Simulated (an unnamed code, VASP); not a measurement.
# Cross-check of AlGaN2 between VASP and the unnamed code, part 2 of 2

Wanted: the spread between two codes on one cell, functional and k mesh. The cell is generated by rule, not measured, and may not be a known phase. The cell is taken from a series of runs on this material, whose earlier steps may have relaxed, scaled, displaced or heated it; both programs get it as it stands.

VASP 6.6.1 and the unnamed code.

So far: The starting structure; VASP: relaxation of cell and atoms, LDA.

The structure was built from a prototype and need not be the compound's stable phase.

## 3. The unnamed code: relaxation of cell and atoms, LDA

Level of this step: the unnamed code beside VASP: Kohn-Sham DFT, plane waves, LDA (unnamed code).

The unnamed code runs on its PAW soft_1 files.

The same cell, functional (in two slightly different forms) and mesh now go to the unnamed code, which takes its cutoff from its data sets.

Input file input.yaml:

```yaml
crystal:
  lattice:
    - [3.1134266822, 0.0, 0.0]
    - [0.0, 3.1134266822, 0.0]
    - [0.0, 0.0, 17.5605883009]
  atoms:
    - { symbol: Ga, position: [0.0, 0.0, -0.0052715685] }
    - { symbol: "N", position: [0.5, 0.0, 0.0590707653] }
    - { symbol: Ga, position: [0.5, 0.5, 0.123276583] }
    - { symbol: "N", position: [0.0, 0.5, 0.1875] }
    - { symbol: Ga, position: [0.0, 0.0, 0.251723417] }
    - { symbol: "N", position: [0.5, 0.0, 0.3159292347] }
    - { symbol: Ga, position: [0.5, 0.5, 0.3802715685] }
    - { symbol: "N", position: [0.0, 0.5, 0.4450650325] }
    - { symbol: Al, position: [0.0, 0.0, 0.5051642877] }
    - { symbol: "N", position: [0.5, 0.0, 0.5658557941] }
    - { symbol: Al, position: [0.5, 0.5, 0.6266782867] }
    - { symbol: "N", position: [0.0, 0.5, 0.6875] }
    - { symbol: Al, position: [0.0, 0.0, 0.7483217133] }
    - { symbol: "N", position: [0.5, 0.0, 0.8091442059] }
    - { symbol: Al, position: [0.5, 0.5, 0.8698357123] }
    - { symbol: "N", position: [0.0, 0.5, 0.9299349675] }
kpoints:
  mp_grid: { grid: [8, 8, 2] }
hamiltonian:
  xc: lda
  pseudopotentials: { kind: paw, paw: { folder: soft_1 }, xc_functional: pbe }
scf:
  occupations: { method: fixed }
output:
  forces: true
  stress: true
  eigenvalues: true
relax:
  adjacent_minimum: "off"
  f_tol: 0.001
  max_steps: 60
  cell: { stress_tol: 0.01 }
```

Started as:

```
> dft run input.yaml --threads 8 --pin off --max-ram 20480MiB --backend cpu --events-out ev --progress --plain --runs-dir out
```

Numbers of over 12 decimals in the logs are rounded to 6 here.

The program printed:

```text
Engine: dft, aarch64-unknown-linux-gnu
Pseudopotentials: kind: paw
Pseudopotential: Ga, paw, valence charge 13, recommended cutoff 420 eV (normal), soft_1/Ga.paw
Pseudopotential: N, paw, valence charge 5, recommended cutoff 420 eV (normal), soft_1/N.paw
Pseudopotential: Al, paw, valence charge 3, recommended cutoff 420 eV (normal), soft_1/Al.paw
Functional definition: SPW92
  exchange = slater_x
  correlation = pw_c
Crystal: 16 atoms, lattice volume = 170.222 Å³
Basis set: ecut = 420 eV, 3347 PW (Γ)
Bands: 68, of which v1, the nominal top of the filled ones, is band 52 counted from 1 (51 counted from 0)
Symmetry: 8 space group operations
Space group: P-4m2 (ITA 115), of the structure as read, at distance tolerance 5.5e-5 Å
k-points: 30 of 128
Non-local potential: Ga, projectors of the file, l = 0: 2, l = 1: 2, l = 2: 3, l = 3: 1
Non-local potential: N, projectors of the file, l = 0: 2, l = 1: 2, l = 2: 1
Non-local potential: Al, projectors of the file, l = 0: 2, l = 1: 2, l = 2: 1
PAW form: soft (Blöchl's): semilocal exchange-correlation on the pseudo side does not see the compensation charge
PAW frozen core: Ga, regenerated for the run's functional, and the local potential with it (the file was generated under x = pbe(κ = 0.804, μ = 0.219515), c = pbe(β = 0.066725))
PAW frozen core: N, regenerated for the run's functional, and the local potential with it (the file was generated under x = pbe(κ = 0.804, μ = 0.219515), c = pbe(β = 0.066725))
PAW frozen core: Al, regenerated for the run's functional, and the local potential with it (the file was generated under x = pbe(κ = 0.804, μ = 0.219515), c = pbe(β = 0.066725))
PAW one-centre angular grid: Ga, 590 points (default); XC on 64 Gauss nodes
PAW one-centre angular grid: N, 110 points (default); XC on 64 Gauss nodes
PAW one-centre angular grid: Al, 110 points (default); XC on 64 Gauss nodes
Initial density: superposition of atomic densities (chi_scale 0.1, normalization cell, long waves of neutral atoms (reshape's long-wave potential 3.82 eV rms, cloud 1.93 Å wide))
Initial wavefunctions: pseudopotential atomic-orbital guess
Functional: x = slater, c = lda
SCF iter   1: F=—  HF=-19895.950288 eV  |F-HF|=—  |Δ(HF+E_count)|=         —  Δρ=1.23e-1  dr2=2.59e1  ethr=3.10e-3  ⟨swp⟩=4.3  Hψ=6530  notcnv=0  defer=384
preconditioner: auto → Resta (q_TF=auto, 2.513 Å⁻¹)  ε∞=4.1  [insulator: Δε(μ)=3.399 eV  Ē_g=16.534 eV  n_scr=50 (ndim 8)  ℏωp=29.0 eV  f_vac=0.000  ε∞_Penn≈4.1]
SCF iter   2: F=—  HF=-19888.389137 eV  |F-HF|=—  |Δ(HF+E_count)|=    7.56e0  Δρ=4.64e-2  dr2=2.12e0  ethr=3.10e-3  ⟨swp⟩=2.8  Hψ=4186  notcnv=0  defer=409
SCF iter   3: F=—  HF=-19887.716777 eV  |F-HF|=—  |Δ(HF+E_count)|=   6.72e-1  Δρ=2.02e-2  dr2=4.75e-1  ethr=2.04e-3  ⟨swp⟩=1.9  Hψ=2112  notcnv=0  defer=417
SCF iter   4: F=—  HF=-19887.553171 eV  |F-HF|=—  |Δ(HF+E_count)|=   1.64e-1  Δρ=2.43e-3  dr2=7.26e-3  ethr=4.57e-4  ⟨swp⟩=3.0  Hψ=3546  notcnv=0  defer=417
SCF iter   5: F=—  HF=-19887.556876 eV  |F-HF|=—  |Δ(HF+E_count)|=   3.71e-3  Δρ=2.08e-3  dr2=4.11e-3  ethr=6.98e-6  ⟨swp⟩=2.1  Hψ=3456  notcnv=0  defer=420
SCF iter   6: F=—  HF=-19887.554739 eV  |F-HF|=—  |Δ(HF+E_count)|=   2.14e-3  Δρ=2.15e-4  dr2=5.92e-5  ethr=3.95e-6  ⟨swp⟩=2.0  Hψ=3424  notcnv=0  defer=420
SCF iter   7: F=—  HF=-19887.554752 eV  |F-HF|=—  |Δ(HF+E_count)|=   1.34e-5  Δρ=8.17e-5  dr2=9.22e-6  ethr=5.69e-8  ⟨swp⟩=2.0  Hψ=3412  notcnv=0  defer=291
SCF iter   8: F=—  HF=-19887.554758 eV  |F-HF|=—  |Δ(HF+E_count)|=   5.61e-6  Δρ=5.84e-5  dr2=5.12e-6  ethr=8.86e-9  ⟨swp⟩=2.0  Hψ=3341  notcnv=0  defer=286
SCF iter   9: F=—  HF=-19887.554758 eV  |F-HF|=—  |Δ(HF+E_count)|=   4.77e-7  Δρ=1.37e-5  dr2=2.63e-7  ethr=4.92e-9  ⟨swp⟩=2.5  Hψ=3257  notcnv=0  defer=286
SCF iter  10: F=-19887.554758 eV  HF=-19887.554758 eV  |F-HF|=7.56e-8  |Δ(HF+E_count)|=   4.39e-9  Δρ=7.66e-6  dr2=9.21e-8  ethr=9.62e-11  ⟨swp⟩=15.7  Hψ=11374  notcnv=0
SCF 1 converged in 10 iterations: F = -19887.554758 eV  dr2 = 9.21e-8
  greatest PAW one-centre occupation: 0.996 electrons in one spin orbital (limit 2), on the Ga atom at site 0 (counted from 0), in its partial waves of l = 2
relax step   1: F+E_penalty+E_count = -19887.55475752 eV  Δ(F+E_penalty+E_count) = +0.000e0 eV  max|allowed force component| = 3.570e-4 eV/Å  Δτ_max = 0.0000 Å  P = -0.001 GPa  Ω = 170.222 Å³  (10 SCF iters, dr2 threshold 1.00e-7 eV, accepted)
Initial density: handed on by an earlier stage of this run
Initial wavefunctions: pseudopotential atomic-orbital guess (no wavefunctions were taken with the density)
iter 1 solved again at ethr=3.13e-8 eV; its pass at ethr=3.10e-3 eV (dr2=3.25e-5 eV) is discarded
SCF iter   1: F=—  HF=-19887.554724 eV  |F-HF|=—  |Δ(HF+E_count)|=         —  Δρ=7.72e-6  dr2=9.34e-8  ethr=3.13e-8  ⟨swp⟩=3.1  Hψ=12096  notcnv=0  defer=418
preconditioner: auto → Resta (q_TF=auto, 2.513 Å⁻¹)  ε∞=4.4  [insulator: Δε(μ)=2.681 eV  Ē_g=15.778 eV  n_scr=50 (ndim 8)  ℏωp=29.0 eV  f_vac=0.000  ε∞_Penn≈4.4]
SCF iter   2: F=—  HF=-19887.554758 eV  |F-HF|=—  |Δ(HF+E_count)|=   3.37e-5  Δρ=1.79e-6  dr2=3.92e-9  ethr=8.98e-11  ⟨swp⟩=2.0  Hψ=3227  notcnv=0  defer=383
SCF iter   3: F=—  HF=-19887.554758 eV  |F-HF|=—  |Δ(HF+E_count)|=  3.27e-10  Δρ=1.03e-6  dr2=1.25e-9  ethr=3.77e-12  ⟨swp⟩=2.5  Hψ=2889  notcnv=0  defer=383
SCF iter   4: F=—  HF=-19887.554758 eV  |F-HF|=—  |Δ(HF+E_count)|=  4.58e-10  Δρ=6.53e-7  dr2=5.91e-10  ethr=1.20e-12  ⟨swp⟩=2.0  Hψ=3070  notcnv=0  defer=383
SCF iter   5: F=—  HF=-19887.554758 eV  |F-HF|=—  |Δ(HF+E_count)|=  1.35e-10  Δρ=8.49e-8  dr2=1.19e-11  ethr=1.00e-12  ⟨swp⟩=2.4  Hψ=2980  notcnv=0  defer=383
SCF iter   6: F=-19887.554758 eV  HF=-19887.554758 eV  |F-HF|=1.46e-11  |Δ(HF+E_count)|=  3.64e-12  Δρ=3.07e-8  dr2=1.80e-12  ethr=1.00e-12  ⟨swp⟩=16.5  Hψ=12169  notcnv=0
SCF 2 converged in 6 iterations: F = -19887.554758 eV  dr2 = 1.80e-12
relax step   2: F+E_penalty+E_count = -19887.55475757 eV  Δ(F+E_penalty+E_count) = -5.592e-8 eV  max|allowed force component| = 3.692e-4 eV/Å  Δτ_max = 0.0000 Å  P = -0.001 GPa  Ω = 170.222 Å³  stress off target by 1.61e-3 GPa  SCF on the basis re-selected at this cell (its energy is not comparable with the rows above)  (6 SCF iters)
basis re-selected at this cell: Δ(F+E_penalty+E_count) = -5.592e-8 eV, ΔP = -0.000 GPa vs the last step (what re-selecting the basis moved, of the pressure what is left beyond the Pulay correction that the steps carried, after the strain that the cell walked since its last selection, with what the two solves' SCF thresholds leave and, on support functions, any second-order correction that the steps lacked; it is no m [...]
SCF converged after 6 iterations
Free energy (F): -19887.554758 eV
Harris-Foulkes:  -19887.554758 eV  (|F-HF|=1.46e-11)
Internal energy: -19887.554758 eV  (E = F + TS)
E sigma→0 (E₀):  -19887.554758 eV
Fermi energy:    8.626719 eV
--- Per-component energies (eV) ---
  E_band       = 1.462682
  E_kinetic    = 1594.183161
  E_local      = -16344.145578  (includes V_loc(G=0)·N_el)
  E_nonlocal   = -20.193271
  E_hartree    = 8793.361549
  E_xc         = -879.906745
  E_vxc        = -953.122942  (∫ρ·V_xc dr)
  E_paw        = -10415.957428  (= ΣΔE_a)
  E_vpaw       = -1861.987522  (= ΣTr[D̂ρ^β])
  E_aug_tail   = 0.005753  (compensation charges beyond the density's cutoff)
  E_ewald      = -2622.679342
  E_core_change = 7.777144  (= ΣΔE_core)
  E_smearing   = -0.000000  (= −TS)
  E_closure    = -0.000000  (closes the sum)
  Σ components = -19887.554758   (vs F -19887.554758, Δ=0.00e0)
--- Forces (eV/Å), atoms counted from 1 ---
  atom   1  Ga    -0.00000000    -0.00000000    -0.00006767
  atom   2  N     -0.00000000    -0.00000000     0.00013194
  atom   3  Ga    -0.00000000     0.00000000    -0.00005067
  atom   4  N     -0.00000000     0.00000000     0.00000000
  atom   5  Ga    -0.00000000     0.00000000     0.00005067
  atom   6  N     -0.00000000    -0.00000000    -0.00013194
  atom   7  Ga    -0.00000000    -0.00000000     0.00006767
  atom   8  N     -0.00000000    -0.00000000    -0.00004133
  atom   9  Al     0.00000000    -0.00000000     0.00036916
  atom  10  N     -0.00000000    -0.00000000    -0.00019534
  atom  11  Al     0.00000000     0.00000000     0.00016899
  atom  12  N     -0.00000000     0.00000000     0.00000000
  atom  13  Al     0.00000000     0.00000000    -0.00016899
  atom  14  N     -0.00000000    -0.00000000     0.00019534
  atom  15  Al     0.00000000     0.00000000    -0.00036916
  atom  16  N     -0.00000000    -0.00000000     0.00004133
  max |Σ_I F_I| component: 3.45e-16 eV/Å
--- Stress (GPa, compression-positive) ---
       -0.000755       0.000000       0.000000
        0.000000      -0.000755       0.000000
        0.000000       0.000000      -0.001608
  P = ⅓ Tr σ = -0.0010 GPa (-0.010 kbar)
--- Band table (eV; the first three rows and the last of 30) ---
  k-point 0: bands = [... 48 lower, 8.0576, 8.4401, 8.6267, 8.6267, 11.3081, 11.5662, 12.4623, 12.5783, ... 12 higher]
  k-point 1: bands = [... 48 lower, 8.1289, 8.2308, 8.6173, 8.6173, 11.4859, 11.5863, 12.1966, 12.2465, ... 12 higher]
  k-point 2: bands = [... 48 lower, 8.0681, 8.2290, 8.3284, 8.5970, 12.0028, 12.1475, 12.9593, 13.0637, ... 12 higher]
  k-point 29: bands = [... 48 lower, 6.0024, 6.0432, 6.0432, 6.0897, 11.7249, 11.8494, 12.1781, 12.2483, ... 12 higher]
--- Relaxed structure (1 steps of the walk, 1 accepted, 1 SCFs on fresh bases) ---
  F+E_penalty+E_count = -19887.55475757 eV   max|allowed force component| = 3.692e-4 eV/Å   (the final SCF, on the basis selected at the relaxed cell)
  cell:  # Å, volume = 170.2223 Å³
    - [3.1134266822, 0.0, 0.0]
    - [0.0, 3.1134266822, 0.0]
    - [0.0, 0.0, 17.5605883009]
  atoms:
    - { symbol: Ga, position: [0.0, 0.0, -0.00527157] }
    - { symbol: N, position: [0.5, 0.0, 0.059071] }
    - { symbol: Ga, position: [0.5, 0.5, 0.123276583] }
    - { symbol: N, position: [0.0, 0.5, 0.187500] }
    - { symbol: Ga, position: [0.0, 0.0, 0.251723] }
    - { symbol: N, position: [0.5, 0.0, 0.315929] }
    - { symbol: Ga, position: [0.5, 0.5, 0.380272] }
    - { symbol: N, position: [0.0, 0.5, 0.445065] }
    - { symbol: Al, position: [0.0, 0.0, 0.505164] }
    - { symbol: N, position: [0.5, 0.0, 0.565856] }
    - { symbol: Al, position: [0.5, 0.5, 0.6266782867] }
    - { symbol: N, position: [0.0, 0.5, 0.687500] }
    - { symbol: Al, position: [0.0, 0.0, 0.748322] }
    - { symbol: N, position: [0.5, 0.0, 0.809144] }
    - { symbol: Al, position: [0.5, 0.5, 0.869836] }
    - { symbol: N, position: [0.0, 0.5, 0.929935] }
```

It took 12 s on 8 threads of Arm Neoverse V1, shared host; peak memory 0.87 GiB.

## 4. Side by side

Known differences besides the potentials themselves: fixed occupations in the unnamed code, narrow Gaussian smearing in VASP; the cutoff is 420 eV in the unnamed code and 600 eV in VASP; VASP's log shows a relativistic correction to its local exchange, the unnamed code's none; the unnamed code adds a Pulay correction to the stress that steers its cell, VASP none. Total energies have different zeros and are not compared.

Both answers:

| quantity | unnamed code | VASP | difference |
| --- | --- | --- | --- |
| volume (Å³) | 170.22 | 170.72 | -0.29 % |
| edge a after relaxation, in the typed setting (Å) | 3.113 | 3.116 | -0.09 % |
| edge c after relaxation, in the typed setting (Å) | 17.561 | 17.579 | -0.10 % |

## 5. Results

```yaml
difference_in_volume_relaxation_of_cell_and_atoms_lda: -0.29 %
```

What this shows: The difference in volume is -0.29 % (relaxation of cell and atoms, LDA), within the 1.2 % picked in this series as the mark of a large difference, as far as the stopping tolerances let one tell. 1 further pair of this series is not shown here. How closely two codes agree says nothing of how well the functional describes the real material.

[Lines on the potential files, build, host, timing and source positions are cut from VASP's logs without a mark.]

[Logs are printed without paths, hosts, clocks, repeated set-up lines and the standing remarks that a program may print on its own settings, such as how far it seeks lower states.]

[Hosts, paths, dates, database ids (printed as entryN), source tags and the programs' standing remarks are cut or masked in the printed files.]

[VASP runs that did not converge can be left out without a line of their own.]
